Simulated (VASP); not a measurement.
Computed with r2SCAN+rVV10, VASP's PBE PAW potentials (set 64) (plane waves; VASP).

VASP input:

INCAR:
```
SYSTEM = Ti
PREC = Accurate
ENCUT = 400
EDIFF = 1E-7
NELM = 100
ALGO = Normal
LREAL = .FALSE.
LASPH = .TRUE.
ISMEAR = -5
METAGGA = R2SCAN
LUSE_VDW = .TRUE.
BPARAM = 11.95
CPARAM = 0.0093
LMIXTAU = .TRUE.
LMAXMIX = 4
LWAVE = .FALSE.
LCHARG = .FALSE.
LORBIT = 11
NEDOS = 601
ISIF = 2
```

KPOINTS_OPT:
```
k-points along high-symmetry lines
10
Line-mode
Reciprocal
  0.000000   0.000000   0.000000 ! GAMMA
  0.500000  -0.500000   0.500000 ! H

  0.500000  -0.500000   0.500000 ! H
  0.000000   0.000000   0.500000 ! N

  0.000000   0.000000   0.500000 ! N
  0.000000   0.000000   0.000000 ! GAMMA

  0.000000   0.000000   0.000000 ! GAMMA
  0.250000   0.250000   0.250000 ! P

  0.250000   0.250000   0.250000 ! P
  0.500000  -0.500000   0.500000 ! H

  0.250000   0.250000   0.250000 ! P
  0.000000   0.000000   0.500000 ! N
```

POSCAR:
```
Ti
1
   -1.6213074266     1.6213074266     1.6213074266
    1.6213074266    -1.6213074266     1.6213074266
    1.6213074266     1.6213074266    -1.6213074266
Ti
1
Direct
  0.0000000000   0.0000000000   0.0000000000
```

**KPOINTS**
```
kpoints
0
Gamma
 18 18 18
```

POTCAR, in this order: Ti_sv (PBE.64 set). Program: vasp_std.

The resulting files:

**OSZICAR**
```
       N       E                     dE             d eps       ncg     rms          rms(c)
DAV:   1     0.604206972843E+02    0.60421E+02   -0.61630E+03  3904   0.126E+03
DAV:   2    -0.130455034915E+02   -0.73466E+02   -0.72412E+02  4024   0.294E+02
DAV:   3    -0.167633552134E+02   -0.37179E+01   -0.36701E+01  5180   0.697E+01
DAV:   4    -0.168826912688E+02   -0.11934E+00   -0.11893E+00  4756   0.103E+01
DAV:   5    -0.168854964247E+02   -0.28052E-02   -0.28060E-02  4948   0.134E+00    0.103E+01
DAV:   6    -0.123807742505E+02    0.45047E+01   -0.12126E+01  4710   0.524E+01    0.119E+00
DAV:   7    -0.127355766534E+02   -0.35480E+00   -0.21568E+00  4640   0.164E+01    0.219E+00
DAV:   8    -0.128098246456E+02   -0.74248E-01   -0.40732E-02  4210   0.231E+00    0.253E+00
DAV:   9    -0.125282563911E+02    0.28157E+00   -0.92816E-01  5032   0.141E+01    0.882E-01
DAV:  10    -0.125292770240E+02   -0.10206E-02   -0.70463E-02  4534   0.422E+00    0.224E-01
DAV:  11    -0.125307821274E+02   -0.15051E-02   -0.34838E-03  4428   0.747E-01    0.116E-01
DAV:  12    -0.125299548053E+02    0.82732E-03   -0.27802E-03  3912   0.778E-01    0.551E-02
DAV:  13    -0.125301479829E+02   -0.19318E-03   -0.24955E-04  5528   0.180E-01    0.113E-02
DAV:  14    -0.125301948115E+02   -0.46829E-04   -0.44928E-05  4316   0.688E-02    0.138E-02
DAV:  15    -0.125301835593E+02    0.11252E-04   -0.42620E-06  4046   0.258E-02    0.157E-02
DAV:  16    -0.125301819884E+02    0.15709E-05   -0.13385E-05  3912   0.450E-02    0.340E-03
DAV:  17    -0.125301817242E+02    0.26417E-06   -0.18909E-06  5470   0.141E-02    0.353E-03
DAV:  18    -0.125301813838E+02    0.34042E-06   -0.40917E-08  2226   0.213E-03    0.265E-03
DAV:  19    -0.125301811263E+02    0.25754E-06   -0.30385E-07  3582   0.598E-03    0.878E-04
DAV:  20    -0.125301807692E+02    0.35706E-06   -0.66190E-08  2204   0.371E-03    0.124E-04
DAV:  21    -0.125301807123E+02    0.56946E-07   -0.97230E-09  1956   0.840E-04
   1 F= -.12530181E+02 E0= -.12530181E+02  d E =0.000000E+00
       N       E                     dE             ncg
```

**OUTCAR**
```
------------------------ aborting loop because EDIFF is reached ----------------------------------------
  FORCE on cell =-STRESS in cart. coord.  units (eV):
  Direction    XX          YY          ZZ          XY          YZ          ZX
  --------------------------------------------------------------------------------------
  Total       -0.0096157     -0.0096157     -0.0096157     -0.0000000     -0.0000000      0.0000000
  in kB       -0.9037247     -0.9037247     -0.9037247     -0.0000000     -0.0000000      0.0000000
  external PRESSURE =      -0.9037247 kB  Pullay stress =       0.0000000 kB
  volume of cell :       17.05
      direct lattice vectors                 reciprocal lattice vectors
    -1.621307427  1.621307427  1.621307427     0.000000000  0.308393086  0.308393086
     1.621307427 -1.621307427  1.621307427     0.308393086  0.000000000  0.308393086
     1.621307427  1.621307427 -1.621307427     0.308393086  0.308393086  0.000000000
 POSITION                                       TOTAL-FORCE (eV/Angst)
 -----------------------------------------------------------------------------------
      0.00000      0.00000      0.00000         0.000000     -0.000000     -0.000000
 -----------------------------------------------------------------------------------
    total drift:                                0.000000      0.000000      0.000000
  FREE ENERGIE OF THE ION-ELECTRON SYSTEM (eV)
  ---------------------------------------------------
  free  energy   TOTEN  =       -12.5301807123 eV

  energy  without entropy=      -12.5301807123  energy(sigma->0) =      -12.53018071

 total charge

# of ion       s       p       d       tot
------------------------------------------
    1        2.242   6.134   1.868  10.244
```
(Selected blocks of OUTCAR.)

For a metal the tetrahedron method with Blöchl corrections gives inexact stress and forces.

The structure comes from a measured Ti entry (Im-3m) of the Crystallography Open Database, whose conditions weren't checked. It was relaxed first. This is bcc titanium, the high-temperature phase: at low temperature titanium is hcp, and the static bcc crystal is a saddle point that only its symmetry holds in place.
